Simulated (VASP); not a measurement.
Output of a VASP run:

OSZICAR:
```
       N       E                     dE             d eps       ncg     rms          rms(c)
DAV:   1     0.153231803038E+03    0.15323E+03   -0.11879E+04  2088   0.119E+03
DAV:   2    -0.449558509953E+01   -0.15773E+03   -0.15203E+03  2240   0.289E+02
DAV:   3    -0.115417811033E+02   -0.70462E+01   -0.69590E+01  2452   0.592E+01
DAV:   4    -0.116339599232E+02   -0.92179E-01   -0.92021E-01  2244   0.713E+00
DAV:   5    -0.116352451676E+02   -0.12852E-02   -0.12852E-02  2328   0.869E-01    0.116E+01
DAV:   6    -0.109752454626E+02    0.66000E+00   -0.24101E+00  2292   0.179E+01    0.838E+00
DAV:   7    -0.109819548560E+02   -0.67094E-02   -0.29705E-01  2152   0.363E+00    0.417E+00
DAV:   8    -0.109717514423E+02    0.10203E-01   -0.18449E-02  2140   0.101E+00    0.733E-01
DAV:   9    -0.109708062645E+02    0.94518E-03   -0.26369E-03  2200   0.614E-01    0.260E-01
DAV:  10    -0.109708160746E+02   -0.98101E-05   -0.52435E-04  2196   0.130E-01    0.132E-01
DAV:  11    -0.109708348868E+02   -0.18812E-04   -0.47896E-05  2208   0.545E-02    0.296E-02
DAV:  12    -0.109708370093E+02   -0.21224E-05   -0.39914E-06  2220   0.181E-02    0.906E-03
DAV:  13    -0.109708373582E+02   -0.34897E-06   -0.78130E-07  1544   0.760E-03
   1 F= -.10970837E+02 E0= -.10970746E+02  d E =-.182714E-03  mag=    -0.0000     0.0000    -0.0000
       N       E                     dE             ncg
       N       E                     dE             ncg
```

OUTCAR:
```
------------------------ aborting loop because EDIFF is reached ----------------------------------------
  FORCE on cell =-STRESS in cart. coord.  units (eV):
  Direction    XX          YY          ZZ          XY          YZ          ZX
  --------------------------------------------------------------------------------------
  Total       -0.0644107     -0.0644107     -0.0644107     -0.0000000      0.0000000      0.0000000
  in kB       -1.8312787     -1.8312787     -1.8312787     -0.0000000      0.0000000      0.0000000
  external PRESSURE =      -1.8312787 kB  Pullay stress =       0.0000000 kB
  volume of cell :       56.35
      direct lattice vectors                 reciprocal lattice vectors
     0.000000000  3.042949615  3.042949615    -0.164314255  0.164314255  0.164314255
     3.042949615  0.000000000  3.042949615     0.164314255 -0.164314255  0.164314255
     3.042949615  3.042949615  0.000000000     0.164314255  0.164314255 -0.164314255
  FREE ENERGIE OF THE ION-ELECTRON SYSTEM (eV)
  ---------------------------------------------------
  free  energy   TOTEN  =       -10.9708373582 eV

  energy  without entropy=      -10.9706546440  energy(sigma->0) =      -10.97074600

 Ion:    1  E_soc:     -0.0019322

 Ion:    2  E_soc:     -0.0462663

 Ion:    3  E_soc:     -0.0462663
```
(Selected blocks of OUTCAR.)

### POSCAR
```
Ag2S
1
    0.0000000000     3.0429496149     3.0429496149
    3.0429496149     0.0000000000     3.0429496149
    3.0429496149     3.0429496149     0.0000000000
S Ag
1 2
Direct
  0.0000000000   0.0000000000   0.0000000000
  0.2500000000   0.2500000000   0.2500000000
  0.7500000000   0.7500000000   0.7500000000
```

Reconstruct the remaining input files.

Several could match; the one computed here: the input of the run itself, PBEsol GGA with spin-orbit coupling, plane waves, VASP's PBE PAW potentials (set 64).

File KPOINTS_OPT:
```
k-points along high-symmetry lines
8
Line-mode
Reciprocal
  0.000000   0.000000   0.000000 ! GAMMA
  0.500000   0.000000   0.500000 ! X

  0.500000   0.000000   0.500000 ! X
  0.625000   0.250000   0.625000 ! U

  0.375000   0.375000   0.750000 ! K
  0.000000   0.000000   0.000000 ! GAMMA

  0.000000   0.000000   0.000000 ! GAMMA
  0.500000   0.500000   0.500000 ! L

  0.500000   0.500000   0.500000 ! L
  0.500000   0.250000   0.750000 ! W

  0.500000   0.250000   0.750000 ! W
  0.500000   0.000000   0.500000 ! X
```

**KPOINTS**
```
Automatic mesh
0
Gamma
8 8 8
0 0 0
```

**INCAR**
```
SYSTEM = Ag2S
PREC = Accurate
ENCUT = 400
EDIFF = 1E-6
NELM = 100
ALGO = Normal
LREAL = .FALSE.
LASPH = .TRUE.
ISMEAR = 0
SIGMA = 0.05
GGA = PS
LMAXMIX = 4
LWAVE = .FALSE.
LCHARG = .FALSE.
LSORBIT = .TRUE.
MAGMOM = 0 0 0 0 0 0 0 0 0
GGA_COMPAT = .FALSE.
```

POTCAR, in this order: S Ag (PBE.64 set). Program: vasp_ncl.

The structure was generated: Ag2S was put into the fluorite type (Fm-3m), which need not be its known phase. It was relaxed first.
